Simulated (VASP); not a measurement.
Here is the system:

```
Tl
1.0
    1.79167    -3.10326     0.00000
    1.79167     3.10326     0.00000
    0.00000     0.00000     5.63897
Tl
2
Direct
  0.33333   0.66667   0.24113
  0.66667   0.33333   0.75000
```

Level of theory: PBE GGA, VASP's PBE PAW potentials (set 64) (plane waves; VASP 6.6.1). Run with 480 eV cut-off, 12×12×6 Γ-centred mesh, first-order Methfessel-Paxton smearing of 0.10 eV, potentials Tl_d.

### Question
Which forces act on the atoms, in eV/Å?

### Answer

```json
[
 {"atom": "Tl1", "Fx": "0.000", "Fy": "0.000", "Fz": "0.129"},
 {"atom": "Tl2", "Fx": "0.000", "Fy": "0.000", "Fz": "-0.129"}
]
```

### Question
Give the stress tensor in GPa (positive for a compressed cell).

### Answer

```
 0.18   0.00   0.00
 0.00   0.18   0.00
 0.00   0.00  -0.03
```
The pressure is its mean diagonal, 0.11 GPa.

The compound is Tl in the hcp structure. This cell was strained or had an atom moved on purpose.
